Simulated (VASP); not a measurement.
These are PBEsol GGA, VASP's PBE PAW potentials (set 64) (plane waves; VASP) values and carry that method's errors. For the alloy's cell: Settings: 400 eV cut-off, 7×7×2 Γ-centred mesh, tetrahedra with Blöchl corrections, potentials In_d Sb Al.

```json
[
 {"end member": "AlSb (zinc blende)", "E (eV/atom)": "-4.4335", "V (Å³/atom)": "29.34", "gap (eV)": "1.13"},
 {"end member": "InSb (zinc blende)", "E (eV/atom)": "-3.8500", "V (Å³/atom)": "34.62", "gap (eV)": "0.00"}
]
```

An ordered cell with a fraction 0.25 of the second end member relaxes to

```
CELL_PARAMETERS angstrom
      0.00000     3.12806     3.12806
      3.12806     0.00000     3.12806
     12.50669    12.50669     0.00554
ATOMIC_POSITIONS crystal
  In 0.00186 0.00186 0.99860
  Sb 0.23760 0.23760 0.07180
  Sb 0.24662 0.24662 0.31504
  Sb 0.25374 0.25374 0.55970
  Sb 0.26171 0.26171 0.80371
  Al 0.99215 0.99215 0.25589
  Al 0.99959 0.99959 0.50030
  Al 0.00673 0.00673 0.74495
```

Unless said otherwise, spin-orbit coupling is left out, though it shifts the bands of the heavy elements here.

### Question
Estimate the mixing energy, the deviation from a linear volume and the gap.

### Answer
Its energy is -4.2755 eV/atom, so the mixing energy is 12 meV/atom. The volume of 30.59 Å³/atom lies -0.2 % from the linear mean. The cell is gapped, 0.78 eV.
